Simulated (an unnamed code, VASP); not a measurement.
**Cross-check of B16H24N17O10F between VASP and the unnamed code**

Wanted: the spread between two codes on one cell, functional and k mesh. The cell is taken from a series of runs on this material, whose earlier steps may have relaxed, scaled, displaced or heated it; both programs get it as it stands.

Calculated with the unnamed code; plane waves, with VASP 6.6.1 beside it; PBE with D3(BJ).

### Step 1. The structure

The cell holds 136 atoms: 32 B, 34 N, 48 H, 20 O and 2 F. Its edges and angles: a = 10.000 Å, b = 8.660 Å, c = 22.670 Å, α = 90.0°, β = 90.0°, γ = 90.0°. It derives from BN (2 layer(s) of h-BN, 4 x 2 rectangular cells, a = 2.5 A). Vacuum lies along c.

### Step 2. VASP: single point, PBE with D3(BJ)

With cell and atoms fixed, the geometry can't cause a difference; cores, projectors, grids and the points listed under the comparison can.

Lines of VASP's logs that name or quote its potential files are left out.

Contents of INCAR:

```
SYSTEM = B16H24N17O10F
PREC = Accurate
ENCUT = 520
EDIFF = 1E-06
NELM = 120
ISMEAR = -1
SIGMA = 0.025
LREAL = Auto
ALGO = Normal
GGA = PE
IVDW = 12
NBANDS = 319
LORBIT = 11
LWAVE = .FALSE.
LCHARG = .FALSE.
ISIF = 2
LASPH = .TRUE.
GGA_COMPAT = .FALSE.
EFERMI = MIDGAP
```

Contents of POSCAR:

```
B16H24N17O10F
1.0
   10.0000000000      0.0000000000      0.0000000000
    0.0000000000      8.6602500000      0.0000000000
    0.0000000000      0.0000000000     22.6701400000
B N H O F
32 34 48 20 2
Direct
    0.0000000000      0.0000000000      0.0000000000
    0.1250000000      0.2500000000      0.0000000000
    0.0000000000      0.5000000000      0.0000000000
    0.1250000000      0.7500000000      0.0000000000
    0.2500000000      0.0000000000      0.0000000000
    0.3750000000      0.2500000000      0.0000000000
    0.2500000000      0.5000000000      0.0000000000
    0.3750000000      0.7500000000      0.0000000000
    0.5000000000      0.0000000000      0.0000000000
    0.6250000000      0.2500000000      0.0000000000
    0.5000000000      0.5000000000      0.0000000000
    0.6250000000      0.7500000000      0.0000000000
    0.7500000000      0.0000000000      0.0000000000
    0.8750000000      0.2500000000      0.0000000000
    0.7500000000      0.5000000000      0.0000000000
    0.8750000000      0.7500000000      0.0000000000
    0.0000000000      0.1666700000      0.1477700000
    0.1250000000      0.4166600000      0.1477700000
    0.0000000000      0.6666700000      0.1477700000
    0.1250000000      0.9166700000      0.1477700000
    0.2500000000      0.1666700000      0.1477700000
    0.3750000000      0.4166600000      0.1477700000
    0.2500000000      0.6666700000      0.1477700000
    0.3750000000      0.9166700000      0.1477700000
    0.5000000000      0.1666700000      0.1477700000
    0.6250000000      0.4166600000      0.1477700000
    0.5000000000      0.6666700000      0.1477700000
    0.6250000000      0.9166700000      0.1477700000
    0.7500000000      0.1666700000      0.1477700000
    0.8750000000      0.4166600000      0.1477700000
[... 100 atom lines left out ...]
    0.9846800000      0.4555900000      0.3065900000
    0.6361300000      0.6833900000      0.4114700000
    0.0154800000      0.6635700000      0.4513700000
    0.5097600000      0.4115200000      0.4578800000
    0.7682800000      0.7758400000      0.5132000000
    0.5086600000      0.9479800000      0.3819900000
```

Contents of KPOINTS:

```
Automatic mesh
0
Gamma
1 1 1
0 0 0
```

Potentials, in the order of the species: B, N, H, O and F (PBE family, release 64).

On the command line:

```bash
$ export OMP_NUM_THREADS=3
$ mpirun -np 1 vasp_gam
```

Numbers of over 12 decimals in the logs are rounded to 6 here.

The log of the run:

```text
[banner, memory and clock lines left out]
running    1 mpi-ranks, on    1 nodes
[...]
Offloading initialized ...    1 GPUs detected
[...]
LDA part: xc-table for (Slater+PW92), standard interpolation
 POSCAR, INCAR and KPOINTS ok, starting setup
[...]
entering main loop
       N       E                     dE             d eps       ncg     rms          rms(c)
DAV:   1     0.400631424180E+04    0.40063E+04   -0.23732E+05   662   0.128E+03
DAV:   2    -0.514183218342E+03   -0.45205E+04   -0.43147E+04   829   0.323E+02
DAV:   3    -0.991849096022E+03   -0.47767E+03   -0.47348E+03   780   0.112E+02
DAV:   4    -0.100496487957E+04   -0.13116E+02   -0.13078E+02   764   0.208E+01
[...]
DAV:  25    -0.910649647392E+03   -0.34062E-05   -0.44369E-07   500   0.137E-03    0.503E-04
DAV:  26    -0.910649648402E+03   -0.10097E-05   -0.11092E-07   508   0.599E-04    0.363E-04
DAV:  27    -0.910649649277E+03   -0.87548E-06   -0.70374E-08   492   0.435E-04
   1 F= -.92027498E+03 E0= -.92027498E+03  d E =0.000000E+00
```

OUTCAR, selected parts (step 2):

```text
  FREE ENERGIE OF THE ION-ELECTRON SYSTEM (eV)
  ---------------------------------------------------
  free  energy   TOTEN  =      -920.2749834439 eV

  energy  without entropy=     -920.2749834439  energy(sigma->0) =     -920.27498344
```

### Step 3. The unnamed code: single point, PBE with D3(BJ)

The unnamed code runs on its default PAW (the set named soft_2) files.

The same cell, functional, mesh and smearing now go to the unnamed code, which takes its cutoff from its data sets.

Contents of input.yaml:

```yaml
crystal:
  lattice:
    - [10.0, 0.0, 0.0]
    - [0.0, 8.66025, 0.0]
    - [0.0, 0.0, 22.67014]
  atoms:
    - { symbol: B, position: [0.0, 0.0, 0.0] }
    - { symbol: "N", position: [0.125, 0.08333, 0.0] }
    - { symbol: B, position: [0.125, 0.25, 0.0] }
    - { symbol: "N", position: [0.0, 0.33334, 0.0] }
    - { symbol: B, position: [0.0, 0.5, 0.0] }
    - { symbol: "N", position: [0.125, 0.58333, 0.0] }
    - { symbol: B, position: [0.125, 0.75, 0.0] }
    - { symbol: "N", position: [0.0, 0.83334, 0.0] }
    - { symbol: B, position: [0.25, 0.0, 0.0] }
    - { symbol: "N", position: [0.375, 0.08333, 0.0] }
    - { symbol: B, position: [0.375, 0.25, 0.0] }
    - { symbol: "N", position: [0.25, 0.33334, 0.0] }
    - { symbol: B, position: [0.25, 0.5, 0.0] }
    - { symbol: "N", position: [0.375, 0.58333, 0.0] }
    - { symbol: B, position: [0.375, 0.75, 0.0] }
    - { symbol: "N", position: [0.25, 0.83334, 0.0] }
    - { symbol: B, position: [0.5, 0.0, 0.0] }
    - { symbol: "N", position: [0.625, 0.08333, 0.0] }
    - { symbol: B, position: [0.625, 0.25, 0.0] }
    - { symbol: "N", position: [0.5, 0.33334, 0.0] }
    - { symbol: B, position: [0.5, 0.5, 0.0] }
    - { symbol: "N", position: [0.625, 0.58333, 0.0] }
    - { symbol: B, position: [0.625, 0.75, 0.0] }
    - { symbol: "N", position: [0.5, 0.83334, 0.0] }
    - { symbol: B, position: [0.75, 0.0, 0.0] }
    - { symbol: "N", position: [0.875, 0.08333, 0.0] }
    - { symbol: B, position: [0.875, 0.25, 0.0] }
    - { symbol: "N", position: [0.75, 0.33334, 0.0] }
    - { symbol: B, position: [0.75, 0.5, 0.0] }
    - { symbol: "N", position: [0.875, 0.58333, 0.0] }
    - { symbol: B, position: [0.875, 0.75, 0.0] }
    - { symbol: "N", position: [0.75, 0.83334, 0.0] }
    - { symbol: B, position: [0.0, 0.16667, 0.14777] }
    - { symbol: "N", position: [0.125, 0.25, 0.14777] }
    - { symbol: B, position: [0.125, 0.41666, 0.14777] }
    - { symbol: "N", position: [0.0, 0.5, 0.14777] }
    - { symbol: B, position: [0.0, 0.66667, 0.14777] }
    - { symbol: "N", position: [0.125, 0.75, 0.14777] }
    - { symbol: B, position: [0.125, 0.91667, 0.14777] }
    - { symbol: "N", position: [0.0, 0.0, 0.14777] }
    - { symbol: B, position: [0.25, 0.16667, 0.14777] }
    - { symbol: "N", position: [0.375, 0.25, 0.14777] }
    - { symbol: B, position: [0.375, 0.41666, 0.14777] }
    - { symbol: "N", position: [0.25, 0.5, 0.14777] }
    - { symbol: B, position: [0.25, 0.66667, 0.14777] }
    - { symbol: "N", position: [0.375, 0.75, 0.14777] }
    - { symbol: B, position: [0.375, 0.91667, 0.14777] }
    - { symbol: "N", position: [0.25, 0.0, 0.14777] }
    - { symbol: B, position: [0.5, 0.16667, 0.14777] }
    - { symbol: "N", position: [0.625, 0.25, 0.14777] }
    - { symbol: B, position: [0.625, 0.41666, 0.14777] }
    - { symbol: "N", position: [0.5, 0.5, 0.14777] }
    - { symbol: B, position: [0.5, 0.66667, 0.14777] }
    - { symbol: "N", position: [0.625, 0.75, 0.14777] }
    - { symbol: B, position: [0.625, 0.91667, 0.14777] }
    - { symbol: "N", position: [0.5, 0.0, 0.14777] }
    - { symbol: B, position: [0.75, 0.16667, 0.14777] }
    - { symbol: "N", position: [0.875, 0.25, 0.14777] }
    - { symbol: B, position: [0.875, 0.41666, 0.14777] }
    - { symbol: "N", position: [0.75, 0.5, 0.14777] }
    - { symbol: B, position: [0.75, 0.66667, 0.14777] }
    - { symbol: "N", position: [0.875, 0.75, 0.14777] }
    - { symbol: B, position: [0.875, 0.91667, 0.14777] }
    - { symbol: "N", position: [0.75, 0.0, 0.14777] }
    - { symbol: "N", position: [0.20843, 0.8713, 0.49607] }
    - { symbol: H, position: [0.13967, 0.80011, 0.47493] }
    - { symbol: H, position: [0.20651, 0.97291, 0.47156] }
    - { symbol: H, position: [0.30253, 0.82219, 0.497] }
    - { symbol: H, position: [0.17584, 0.8971, 0.53978] }
    - { symbol: "N", position: [0.13073, 0.3679, 0.42787] }
    - { symbol: H, position: [0.20404, 0.30126, 0.44956] }
    - { symbol: H, position: [0.09748, 0.46076, 0.45411] }
    - { symbol: H, position: [0.04915, 0.30144, 0.41618] }
    - { symbol: H, position: [0.1733, 0.41208, 0.39084] }
    - { symbol: O, position: [0.35234, 0.77848, 0.29898] }
    - { symbol: H, position: [0.41926, 0.79608, 0.2669] }
    - { symbol: H, position: [0.37971, 0.83715, 0.335] }
    - { symbol: O, position: [0.71269, 0.44371, 0.54807] }
    - { symbol: H, position: [0.6555, 0.43765, 0.58419] }
    - { symbol: H, position: [0.73402, 0.5542, 0.53939] }
    - { symbol: O, position: [0.93094, 0.75808, 0.32801] }
    - { symbol: H, position: [0.84464, 0.80346, 0.314] }
    - { symbol: H, position: [0.00114, 0.84028, 0.32901] }
    - { symbol: O, position: [0.47198, 0.85395, 0.49641] }
    - { symbol: H, position: [0.56581, 0.83734, 0.51027] }
    - { symbol: H, position: [0.47312, 0.8916, 0.45471] }
    - { symbol: O, position: [0.93308, 0.00602, 0.55698] }
    - { symbol: H, position: [0.87607, 0.9167, 0.54478] }
    - { symbol: H, position: [0.93818, 0.08235, 0.52396] }
    - { symbol: O, position: [0.24499, 0.47236, 0.31832] }
    - { symbol: H, position: [0.28574, 0.57672, 0.31257] }
    - { symbol: H, position: [0.30598, 0.39177, 0.30176] }
    - { symbol: O, position: [0.01931, 0.99138, 0.42035] }
    - { symbol: H, position: [0.92122, 0.99474, 0.42885] }
    - { symbol: H, position: [0.03523, 0.01938, 0.37814] }
    - { symbol: O, position: [0.73772, 0.03481, 0.43018] }
    - { symbol: H, position: [0.75003, 0.96022, 0.46341] }
    - { symbol: H, position: [0.64508, 0.02471, 0.41403] }
    - { symbol: O, position: [0.17223, 0.03166, 0.31704] }
    - { symbol: H, position: [0.23029, 0.12206, 0.30719] }
    - { symbol: H, position: [0.21086, 0.93603, 0.29913] }
    - { symbol: O, position: [0.87849, 0.28008, 0.47355] }
    - { symbol: H, position: [0.81587, 0.21756, 0.44881] }
    - { symbol: H, position: [0.82683, 0.33494, 0.50497] }
    - { symbol: O, position: [0.12973, 0.88888, 0.61543] }
    - { symbol: H, position: [0.10926, 0.84706, 0.65554] }
    - { symbol: H, position: [0.04734, 0.93668, 0.59835] }
    - { symbol: O, position: [0.69949, 0.90008, 0.30475] }
    - { symbol: H, position: [0.74148, 0.00383, 0.29909] }
    - { symbol: H, position: [0.628, 0.90731, 0.33547] }
    - { symbol: O, position: [0.65659, 0.44939, 0.32475] }
    - { symbol: H, position: [0.66363, 0.52291, 0.35862] }
    - { symbol: H, position: [0.6741, 0.50577, 0.28704] }
    - { symbol: O, position: [0.32301, 0.18548, 0.48769] }
    - { symbol: H, position: [0.37217, 0.09436, 0.50394] }
    - { symbol: H, position: [0.38838, 0.26843, 0.47719] }
    - { symbol: O, position: [0.44025, 0.2281, 0.32728] }
    - { symbol: H, position: [0.51399, 0.30606, 0.32817] }
    - { symbol: H, position: [0.46766, 0.13474, 0.35025] }
    - { symbol: O, position: [0.8254, 0.18776, 0.31257] }
    - { symbol: H, position: [0.7546, 0.23158, 0.33884] }
    - { symbol: H, position: [0.89498, 0.26816, 0.30479] }
    - { symbol: O, position: [0.98468, 0.45559, 0.30659] }
    - { symbol: H, position: [0.92768, 0.55024, 0.30411] }
    - { symbol: H, position: [0.08097, 0.48533, 0.30303] }
    - { symbol: O, position: [0.63613, 0.68339, 0.41147] }
    - { symbol: H, position: [0.58284, 0.77428, 0.39777] }
    - { symbol: H, position: [0.71873, 0.72022, 0.43196] }
    - { symbol: O, position: [0.01548, 0.66357, 0.45137] }
    - { symbol: H, position: [0.98487, 0.68664, 0.41031] }
    - { symbol: H, position: [0.9443, 0.69443, 0.48003] }
    - { symbol: O, position: [0.50976, 0.41152, 0.45788] }
    - { symbol: H, position: [0.57796, 0.41723, 0.49007] }
    - { symbol: H, position: [0.51142, 0.50944, 0.43451] }
    - { symbol: F, position: [0.76828, 0.77584, 0.5132] }
    - { symbol: F, position: [0.50866, 0.94798, 0.38199] }
kpoints:
  mp_grid: { grid: [1, 1, 1] }
hamiltonian:
  xc: pbe
  dispersion: d3bj
scf:
  occupations: { method: fermi_dirac, width: 0.025 }
output:
  forces: true
  eigenvalues: true
```

On the command line:

```bash
$ dft run input.yaml --threads 4 --pin off --max-ram 8192MiB --backend cpu --events-out ev --progress --plain --runs-dir out
```

The log of the run:

```text
Engine: dft, x86_64-unknown-linux-gnu
Pseudopotentials: kind: paw
Pseudopotential: B, paw, valence charge 3, recommended cutoff 420 eV (normal), B.paw
Pseudopotential: N, paw, valence charge 5, recommended cutoff 420 eV (normal), N.paw
Pseudopotential: H, paw, valence charge 1, recommended cutoff 420 eV (normal), H.paw
Pseudopotential: O, paw, valence charge 6, recommended cutoff 420 eV (normal), O.paw
Pseudopotential: F, paw, valence charge 7, recommended cutoff 420 eV (normal), F.paw
Functional definition: PBE
  parameter kappa = 0.804
  parameter beta = 0.066725
  exchange = pbe_x(kappa = kappa, mu = beta*pi^2/3)
  correlation = pbe_c(beta = beta)
Crystal: 136 atoms, lattice volume = 1963.291 Å³
Basis set: ecut = 420 eV, 38435 PW (Γ), exchange–correlation on 144×120×320 points (8 copies of the dense FFT grid, shifted against one another)
Bands: 360, of which v1, the nominal top of the filled ones, is band 224 counted from 1 (223 counted from 0)
Symmetry: 1 space group operations
Space group: P1 (ITA 1), of the structure as read, at distance tolerance 1.3e-4 Å
k-points: 1
Non-local potential: B, projectors of the file, l = 0: 2, l = 1: 2, l = 2: 1
Non-local potential: N, projectors of the file, l = 0: 2, l = 1: 2, l = 2: 1
Non-local potential: H, projectors of the file, l = 0: 2, l = 1: 1
Non-local potential: O, projectors of the file, l = 0: 2, l = 1: 2, l = 2: 1
Non-local potential: F, projectors of the file, l = 0: 2, l = 1: 2, l = 2: 1
PAW form: soft (Blöchl's): semilocal exchange-correlation on the pseudo side does not see the compensation charge
PAW one-centre angular grid: B, 110 points (default); XC on 64 Gauss nodes
PAW one-centre angular grid: N, 110 points (default); XC on 64 Gauss nodes
PAW one-centre angular grid: H, 110 points (default); XC on 64 Gauss nodes
PAW one-centre angular grid: O, 110 points (default); XC on 64 Gauss nodes
PAW one-centre angular grid: F, 110 points (default); XC on 64 Gauss nodes
Initial density: superposition of atomic densities (neutral atoms: chi_scale 0, normalization atom), corrected by the library's trained network
Initial wavefunctions: pseudopotential atomic-orbital guess
Functional: x = pbe(κ = 0.804, μ = 0.219515), c = pbe(β = 0.066725)
SCF iter   1: F=—  HF=-31872.791951 eV  |F-HF|=—  |Δ(HF+E_count)|=         —  Δρ=2.41e-3  dr2=1.65e-1  ethr=1.77e-3  ⟨swp⟩=6.0  Hψ=1621  notcnv=0  defer=94
preconditioner: auto → Resta (q_TF=auto, 2.133 Å⁻¹)  ε∞=2.2  [insulator: Δε(μ)=3.531 eV  Ē_g=15.997 eV  σ=0.025 eV  W_gap=1.00  n_scr=324 (ndim 8)  ℏωp=17.7 eV  f_vac=0.423  D(μ)=0.00/eV (n_scr^D=0)  ε∞_Penn≈2.2  vacuum switching on, ρ_ref=1.9e-2 e/Å³]
SCF iter   2: F=—  HF=-31872.757446 eV  |F-HF|=—  |Δ(HF+E_count)|=   3.45e-2  Δρ=1.33e-3  dr2=2.78e-2  ethr=3.69e-5  ⟨swp⟩=3.0  Hψ=649  notcnv=0  defer=129
SCF iter   3: F=—  HF=-31872.751796 eV  |F-HF|=—  |Δ(HF+E_count)|=   5.65e-3  Δρ=6.15e-4  dr2=6.73e-3  ethr=6.21e-6  ⟨swp⟩=3.0  Hψ=470  notcnv=0  defer=29
automatic band count: iteration 3 solves 260 bands in place of 360: the levels show a gap, and the empty bands left out lie too high to hold charge; the band table lists the bands solved (type scf.n_extra_bands for more)
SCF iter   4: F=—  HF=-31872.751438 eV  |F-HF|=—  |Δ(HF+E_count)|=   3.59e-4  Δρ=2.14e-4  dr2=5.81e-4  ethr=1.50e-6  ⟨swp⟩=3.0  Hψ=497  notcnv=0  defer=29
SCF iter   5: F=—  HF=-31872.751565 eV  |F-HF|=—  |Δ(HF+E_count)|=   1.27e-4  Δρ=8.95e-5  dr2=1.03e-4  ethr=1.30e-7  ⟨swp⟩=3.0  Hψ=482  notcnv=0  defer=29
SCF iter   6: F=—  HF=-31872.751534 eV  |F-HF|=—  |Δ(HF+E_count)|=   3.06e-5  Δρ=2.40e-5  dr2=6.32e-6  ethr=2.29e-8  ⟨swp⟩=3.0  Hψ=457  notcnv=0  defer=29
SCF iter   7: F=—  HF=-31872.752644 eV  |F-HF|=—  |Δ(HF+E_count)|=   1.11e-3  Δρ=8.92e-6  dr2=9.14e-7  ethr=1.41e-9  ⟨swp⟩=3.0  Hψ=541  notcnv=0  defer=29
SCF iter   8: F=-31872.752645 eV  HF=-31872.752645 eV  |F-HF|=9.90e-8  |Δ(HF+E_count)|=   8.36e-7  Δρ=3.02e-6  dr2=9.84e-8  ethr=2.23e-11  ⟨swp⟩=12.0  Hψ=1444  notcnv=0
SCF 1 converged in 8 iterations: F = -31872.752645 eV  dr2 = 9.84e-8
  greatest PAW one-centre occupation: 0.929 electrons in one spin orbital (limit 2), on the F atom at site 135 (counted from 0), in its partial waves of l = 0
SCF converged after 8 iterations
Free energy (F): -31872.752645 eV
Harris-Foulkes:  -31872.752645 eV  (|F-HF|=9.90e-8)
Internal energy: -31872.752645 eV  (E = F + TS)
E sigma→0 (E₀):  -31872.752645 eV
Fermi energy:    0.691163 eV
--- Per-component energies (eV) ---
  E_band       = -3863.350700
  E_kinetic    = 10697.364321
  E_local      = -130495.919554  (includes V_loc(G=0)·N_el)
  E_nonlocal   = 3132.241715
  E_hartree    = 60445.567090
  E_xc         = -5114.818443
  E_vxc        = -6426.451082  (∫ρ·V_xc dr)
  E_paw        = -10473.587868  (= ΣΔE_a)
  E_vpaw       = -1661.740413  (= ΣTr[D̂ρ^β])
[...]
atom  20  N     -0.00530541    -0.12515302    -0.02260312
  atom  21  B      0.00685642     0.12640990     0.03207836
  atom  22  N     -0.00870328    -0.12424500    -0.01979228
  atom  23  B      0.01326761     0.13693053     0.03654472
  atom  24  N     -0.00737448    -0.13726522    -0.01732502
  atom  25  B      0.00773784     0.13790175     0.04794654
  atom  26  N      0.00045474    -0.12828958    -0.03384012
  atom  27  B      0.00327697     0.12803273     0.04907114
  atom  28  N     -0.00708575    -0.12552014    -0.02854953
  atom  29  B      0.01056395     0.12475750     0.03712797
  atom  30  N     -0.00341146    -0.12432754    -0.02874977
  atom  31  B     -0.00012578     0.13211310     0.04444719
  atom  32  N     -0.00732244    -0.13768755    -0.02883020
  atom  33  B     -0.08597943     0.15068114     0.06850214
  atom  34  N      0.08627226    -0.13941978    -0.00705261
  atom  35  B     -0.14115199     0.12171559     0.04172360
  atom  36  N      0.03079220    -0.10036190    -0.09810623
  atom  37  B     -0.05661759     0.05173665     0.03477179
  atom  38  N      0.10743093    -0.14112472     0.00897313
  atom  39  B     -0.11381532     0.17014829     0.00668410
  atom  40  N      0.06094157    -0.17529512    -0.03231776
  atom  41  B     -0.05664294     0.18726003    -0.01303109
  atom  42  N     -0.01170606    -0.10998395     0.00752568
  atom  43  B     -0.04522502     0.07878737    -0.03589308
[...]
atom 129  O     -0.23293981    -0.08764335     0.19085449
  atom 130  H     -0.22943860     0.09599192     0.72996393
  atom 131  H      0.09105897    -0.08289839    -0.88877750
  atom 132  O     -0.12029006     0.16838603     0.01649076
  atom 133  H     -0.37324335     0.43633805    -0.77816052
  atom 134  H      0.50368919    -0.77561603     1.00242357
  atom 135  F      0.29862360     0.02949118    -0.17576938
  atom 136  F     -0.51010899    -0.12336927     0.17834907
  max |Σ_I F_I| component: 1.10e-4 eV/Å
--- Band table (eV) ---
  k-point 0: bands = [... 220 lower, -1.3906, -1.3829, -1.2004, -1.1964, 2.5633, 3.2267, 3.4348, 3.4517, ... 32 higher]
```

Elapsed: 9.2 s, on 4 threads of Intel Xeon Platinum 8488C (Sapphire Rapids), shared host; peak memory 2.4 GiB.

In the SCF lines HF is the Harris–Foulkes energy and dr2 the Hartree energy of the density residual, in eV; the loop may stop once dr2 is under the threshold and the program's other checks hold. Hψ counts applications of the Hamiltonian.

(Part 1 of 2 ends here.)

[Lines on the potential files, build, host, timing and source positions are cut from VASP's logs without a mark.]

[Logs are printed without paths, hosts, clocks, repeated set-up lines and the standing remarks that a program may print on its own settings, such as how far it seeks lower states.]

[Hosts, paths, dates, database ids (printed as entryN), source tags and the programs' standing remarks are cut or masked in the printed files.]

[VASP runs that did not converge can be left out without a line of their own.]
